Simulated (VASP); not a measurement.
Data:

```xyz
4
Lattice="2.0605 -3.6100 0.0000 2.0605 3.6100 0.0000 0.0000 0.0000 5.9005" Properties=species:S:1:pos:R:3 pbc="T T T"
Mn     0.0000     0.0000     2.9502
Mn     0.0000     0.0000     0.0000
Sb     2.0605     1.2033     1.4751
Sb     2.1029    -1.2033     4.4253
```
Starting moments (μB, in the order of the record's atoms Mn Mn Sb Sb): 3.6 3.6 0.0 0.0.

The numbers are results of PBE GGA + U (Dudarev), VASP's PBE PAW potentials (set 64) (plane waves; VASP 6.6.1), not measurements. Run with 400 eV cut-off, 8×8×5 Γ-centred mesh, first-order Methfessel-Paxton smearing of 0.10 eV, potentials Mn_pv Sb, U − J: Mn 1.00 eV.

The moments were started parallel, and other spin orders were not tried in this run.

Question: Give the force on each atom (eV/Å).

Answer: 
| atom | Fx | Fy | Fz |
|---|---|---|---|
| Mn1 | 0.118 | 0.005 | -0.006 |
| Mn2 | 0.118 | 0.005 | 0.006 |
| Sb3 | 0.004 | 0.047 | 0.000 |
| Sb4 | -0.240 | -0.057 | 0.000 |

Question: Give the stress tensor in GPa (positive for a compressed cell).

Answer: 
```
-0.45   0.32   0.00
 0.32  -1.35   0.00
 0.00   0.00  -2.53
```
The pressure is its mean diagonal, -1.44 GPa.

The compound is MnSb in the NiAs type structure. The cell was not relaxed at this level, atoms are displaced from their ideal sites. The run is one of a series of settings (LDAU = .TRUE., LDAUJ = 0 0, LDAUL = 2 -1, LDAUTYPE = 2, LDAUU = 1.0 0 against the base run), some of them coarse on purpose.
